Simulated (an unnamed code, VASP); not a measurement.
One calculation of NbAg3, two programs

```
Ag Nb
1.0
     4.09820    0.00000    0.00000
     0.00000    4.09820    0.00000
     0.00000    0.00000    4.09820
Ag Nb
3 1
Direct
  0.00000 0.50000 0.50000
  0.50000 0.00000 0.50000
  0.50000 0.50000 0.00000
  0.00000 0.00000 0.00000
```

Alike in both runs: functional r2SCAN; k mesh 8 × 8 × 8; no spin polarisation.

The unnamed code relaxed the structure, and its values are those at the end. VASP's run is a single point on that final structure, the one shown.

|  | VASP | unnamed code |
| --- | --- | --- |
| version | VASP 6.6.1 | unnamed code |
| potentials or method | VASP PAW PBE potentials, release 64 (Ag, Nb_sv) | PAW plane waves |
| plane-wave cutoff (eV) | 520 | 500 |
| occupations | methfessel-paxton of order 1, width 0.0154 eV | cold, width 0.0154 eV |
| valence electrons in the cell | 46 | 70 |

|  | VASP | unnamed code | unnamed code less VASP |
| --- | --- | --- | --- |
| pressure (GPa) | 5.0 | 5.0 | -0.04 |

The two sets of potentials don't hold the same shells in valence.

Caveats: the PAW data sets were made with another functional, which shifts forces and pressure a little (VASP).

How long it took:

- unnamed code: 49 s of wall time on 2 threads of an Arm Neoverse V1, started by `dft run input.yaml --threads 2 --pin off --max-ram 2560MiB --backend cpu --events-out ev --progress --plain --runs-dir out`.

Each run was timed once on a shared host, so it is rough. The unnamed code's time covers its whole relaxation, of 7 steps. The unnamed code was a development build.
